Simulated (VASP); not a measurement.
Computed with PBE GGA with spin-orbit coupling, VASP's PBE PAW potentials (set 64) (plane waves; VASP).

VASP input:

File POSCAR:
```
CsCl
1
    4.1159370000     0.0000000000     0.0000000000
    0.0000000000     4.1159370000     0.0000000000
    0.0000000000     0.0000000000     4.1159370000
Cs Cl
1 1
Direct
  0.0000000000   0.0000000000   0.0000000000
  0.5000000000   0.5000000000   0.5000000000
```

**INCAR**
```
SYSTEM = CsCl
PREC = Accurate; ENCUT = 300; LREAL = .False.
LASPH = .True.
EDIFF = 1E-6; NELM = 100; ALGO = Normal
LMAXMIX = 4
ISMEAR = -1; SIGMA = 0.01
GGA = PE; GGA_COMPAT = .False.
MAGMOM = 6*0.0; LSORBIT = .True.; LNONCOLLINEAR = .True.
ISIF = 2
LWAVE = .False.; LCHARG = .False.; LORBIT = 11
```

**KPOINTS**
```
K-points
0
gamma
  4 4 4
0 0 0
```

POTCAR, in this order: Cs_sv Cl (PBE.64 set). Program: vasp_ncl.

Output of the run:

File OSZICAR:
```
       N       E                     dE             d eps       ncg     rms          rms(c)
DAV:   1     0.830272070661E+02    0.83027E+02   -0.50117E+03   480   0.746E+02
DAV:   2    -0.872502730484E+00   -0.83900E+02   -0.80205E+02   704   0.172E+02
DAV:   3    -0.703401017320E+01   -0.61615E+01   -0.61378E+01   608   0.524E+01
DAV:   4    -0.709994377580E+01   -0.65934E-01   -0.65897E-01   560   0.668E+00
DAV:   5    -0.710088066619E+01   -0.93689E-03   -0.93677E-03   608   0.761E-01    0.240E+00
DAV:   6    -0.672860564804E+01    0.37228E+00   -0.62959E-01   536   0.467E+00    0.182E+00
DAV:   7    -0.668525992541E+01    0.43346E-01   -0.24666E-01   600   0.273E+00    0.117E+00
DAV:   8    -0.668612727848E+01   -0.86735E-03   -0.13783E-02   592   0.861E-01    0.537E-01
DAV:   9    -0.668627640509E+01   -0.14913E-03   -0.15159E-03   576   0.318E-01    0.150E-01
DAV:  10    -0.668651841081E+01   -0.24201E-03   -0.17228E-03   608   0.230E-01    0.725E-02
DAV:  11    -0.668659627764E+01   -0.77867E-04   -0.29095E-04   560   0.125E-01    0.772E-03
DAV:  12    -0.668660154121E+01   -0.52636E-05   -0.15281E-05   600   0.281E-02    0.419E-03
DAV:  13    -0.668660181200E+01   -0.27079E-06   -0.14062E-06   536   0.854E-03
   1 F= -.66866018E+01 E0= -.66866018E+01  d E =-.154407E-14  mag=     0.0000     0.0000     0.0000
```

File OUTCAR:
```
------------------------ aborting loop because EDIFF is reached ----------------------------------------
  FORCE on cell =-STRESS in cart. coord.  units (eV):
  Direction    XX          YY          ZZ          XY          YZ          ZX
  --------------------------------------------------------------------------------------
  Total        0.4183127      0.4183127      0.4183127     -0.0000000     -0.0000000     -0.0000000
  in kB        9.6118178      9.6118178      9.6118178     -0.0000000     -0.0000000     -0.0000000
  external PRESSURE =       9.6118178 kB  Pullay stress =       0.0000000 kB
  volume of cell :       69.73
      direct lattice vectors                 reciprocal lattice vectors
     4.115937000  0.000000000  0.000000000     0.242958043  0.000000000  0.000000000
     0.000000000  4.115937000  0.000000000     0.000000000  0.242958043  0.000000000
     0.000000000  0.000000000  4.115937000     0.000000000  0.000000000  0.242958043
 POSITION                                       TOTAL-FORCE (eV/Angst)
 -----------------------------------------------------------------------------------
      0.00000      0.00000      0.00000         0.000000      0.000000      0.000000
      2.05797      2.05797      2.05797         0.000000      0.000000      0.000000
 -----------------------------------------------------------------------------------
    total drift:                                0.000000     -0.000000     -0.000000
  FREE ENERGIE OF THE ION-ELECTRON SYSTEM (eV)
  ---------------------------------------------------
  free  energy   TOTEN  =        -6.6866018120 eV

  energy  without entropy=       -6.6866018120  energy(sigma->0) =       -6.68660181

 total charge

# of ion       s       p       d       tot
------------------------------------------
    1        1.847   4.717   0.031   6.595
    2        1.590   3.557   0.000   5.146
--------------------------------------------------
tot          3.437   8.274   0.031  11.741

 magnetization (x)

# of ion       s       p       d       tot
------------------------------------------
    1       -0.000   0.000  -0.000  -0.000
    2        0.000   0.000   0.000   0.000
--------------------------------------------------
tot         -0.000   0.000  -0.000  -0.000

 magnetization (y)

# of ion       s       p       d       tot
------------------------------------------
    1       -0.000   0.000  -0.000  -0.000
    2        0.000   0.000   0.000   0.000
--------------------------------------------------
tot         -0.000   0.000  -0.000  -0.000

 magnetization (z)

# of ion       s       p       d       tot
------------------------------------------
    1       -0.000  -0.000   0.000   0.000
    2        0.000   0.000   0.000   0.000
--------------------------------------------------
tot         -0.000  -0.000   0.000   0.000

 Ion:    1  E_soc:     -0.3237802

 Ion:    2  E_soc:     -0.0031516
```
(Selected blocks of OUTCAR.)

At this cut-off the stress carries a Pulay error, which pulls relaxed volumes low.

The structure comes from a computed database's CsCl entry; how it stands against other phases isn't given here. The cell was not relaxed at this level. The run is one of a series of settings (GGA_COMPAT = .FALSE., LNONCOLLINEAR = .TRUE., LSORBIT = .TRUE., MAGMOM = 0.0 0.0 0.0 0.0 0.0 0.0, program vasp_ncl against the base run), some of them coarse on purpose.
